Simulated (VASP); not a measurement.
Method: PBE GGA, VASP's PBE PAW potentials (set 64) (plane waves; VASP 6.6.1).

A VASP calculation is set up with these files.

KPOINTS:
```
Regular mesh
0
Gamma
4 4 4
0 0 0
```

**POSCAR**
```
BaTiO3
3.990380
  1.0000000000   0.0000000000   0.0000000000
  0.0000000000   1.0000000000   0.0000000000
  0.0000000000   0.0000000000   1.0281376711
Ba Ti O
1 1 3
Cartesian
  0.5000000000   0.5000000000   0.5989313189
  0.0000000000   0.0000000000   0.1028548926
  0.0000000000   0.5000000000   0.0660270012
  0.5000000000   0.0000000000   0.0660270012
  0.0000000000   0.0000000000   0.5644167373
```

INCAR:
```
# general
SYSTEM  = BaTiO3
PREC    = Normal
ENCUT   = 500
LREAL   = F
LASPH   = T
NBANDS  = 220

# electronic loop
EDIFF   = 1E-8
NELM    = 1
ALGO    = Exact

# smearing
ISMEAR  = 0
SIGMA   = 0.01

# functional
GGA     = PE

# output
LWAVE   = T
LCHARG  = F

# other
LOPTICS = T
```

POTCAR, in this order: Ba_sv_GW Ti_sv_GW O_GW_new (PBE.64 set). Program: vasp_std. Read from the step before: WAVECAR.

The resulting files:

OUTCAR:
```
 ion  position               nearest neighbor table
   1  0.500  0.500  0.583-
   2  0.000  0.000  0.100-   5 1.84   4 2.00   3 2.00   3 2.00   4 2.00
   3  0.000  0.500  0.064-   2 2.00   2 2.00
   4  0.500  0.000  0.064-   2 2.00   2 2.00
   5  0.000  0.000  0.549-   2 1.84
  LATTYP: Found a simple tetragonal cell.
 ALAT       =     3.9903800000
 C/A-ratio  =     1.0281376711
 Subroutine PRICEL returns:
 Original cell was already a primitive cell.
 Subroutine GETGRP returns: Found  8 space group operations
The static configuration has the point symmetry C_4v.
The dynamic configuration has the point symmetry C_4v.
 Subroutine INISYM returns: Found  8 space group operations
 Subroutine IBZKPT returns following result:
 Found     18 irreducible k-points:

 Following reciprocal coordinates:
            Coordinates               Weight
  0.000000  0.000000  0.000000      1.000000
  0.250000  0.000000  0.000000      4.000000
  0.500000  0.000000  0.000000      2.000000
  0.250000  0.250000  0.000000      4.000000
  0.500000  0.250000  0.000000      4.000000
  0.500000  0.500000  0.000000      1.000000
  0.000000  0.000000  0.250000      2.000000
  0.250000  0.000000  0.250000      8.000000
  0.500000  0.000000  0.250000      4.000000
  0.250000  0.250000  0.250000      8.000000
  0.500000  0.250000  0.250000      8.000000
  0.500000  0.500000  0.250000      2.000000
  0.000000  0.000000  0.500000      1.000000
  0.250000  0.000000  0.500000      4.000000
  0.500000  0.000000  0.500000      2.000000
  0.250000  0.250000  0.500000      4.000000
  0.500000  0.250000  0.500000      4.000000
  0.500000  0.500000  0.500000      1.000000
   k-points           NKPTS =     18   k-points in BZ     NKDIM =     18   number of bands    NBANDS=    220
   number of dos      NEDOS =    301   number of ions     NIONS =      5
...
```

OSZICAR:
```
       N       E                     dE             d eps       ncg     rms          rms(c)
DIA:   1    -0.438248524416E+02   -0.43825E+02    0.00000E+00     0   0.000E+00
   1 F= -.43824852E+02 E0= -.43824852E+02  d E =0.000000E+00
 imaginary and real dielectric function
```

OUTCAR:
```


 plasma frequency squared (from intraband transitions) (eV^2)
  --------------------------------------------------------------------------------------
       0.000       0.000       0.000
       0.000       0.000       0.000
       0.000       0.000       0.000

 plasma frequency squared (from interband transitions, int dw w eps(2)(w)) (eV^2)
  --------------------------------------------------------------------------------------
     771.711       0.000       0.000      -0.000      -0.000       0.000
       0.000       0.000     771.711       0.000       0.000       0.000
      -0.000      -0.000       0.000      -0.000     771.631       0.000
```
(Selected blocks of OUTCAR.)

File OUTCAR:
```
 val. band max:        5.8984846558   @ k =   0.5000   0.5000   0.5000

 cond. band min:       7.7253036314   @ k =   0.0000   0.0000   0.0000



 k-point     1 :       0.0000    0.0000    0.0000
  band No.  band energies     occupation
      1     -50.6468      2.00000
      2     -26.9429      2.00000
      3     -26.8619      2.00000
      4     -26.8619      2.00000
      5     -18.9607      2.00000
      6     -11.0298      2.00000
      7     -10.4159      2.00000
      8     -10.3161      2.00000
      9      -4.1736      2.00000
     10      -4.1264      2.00000
     11      -4.1264      2.00000
     12       3.4676      2.00000
     13       3.5388      2.00000
     14       3.5388      2.00000
     15       4.4216      2.00000
     16       4.4216      2.00000
     17       4.6492      2.00000
     18       5.3235      2.00000
     19       5.4713      2.00000
     20       5.4713      2.00000
     21       7.7253      0.00000
     22       8.1359      0.00000
     23       8.1359      0.00000
     24       9.9402      0.00000
     25      10.0858      0.00000
     26      10.7284      0.00000
     27      11.0548      0.00000
     28      12.9796      0.00000
     29      14.2845      0.00000
     30      14.2845      0.00000
     31      14.3831      0.00000
     32      16.8503      0.00000
     33      17.1182      0.00000
     34      17.1958      0.00000
     35      17.1958      0.00000
     36      17.2627      0.00000
     37      17.3265      0.00000
     38      17.3265      0.00000
     39      20.1684      0.00000
     40      23.3786      0.00000
     41      23.3813      0.00000
     42      23.3813      0.00000
     43      26.3008      0.00000
     44      26.3008      0.00000
     45      26.5206      0.00000
     46      27.8868      0.00000
     47      28.2788      0.00000
     48      28.2928      0.00000
     49      28.8952      0.00000
     50      28.8952      0.00000
     51      29.3363      0.00000
     52      33.3158      0.00000
...
```

This step diagonalises the Hamiltonian once, starting from the orbitals of the step before, to get many empty bands. It doesn't iterate to self-consistency itself, so its total energy is only as good as that earlier step's convergence. Unless said otherwise, spin-orbit coupling is left out, though it shifts the bands of the heavy elements here.

The structure comes from a computed database's BaTiO3 entry (P4mm); how it stands against other phases isn't given here. The cell was not relaxed at this level.
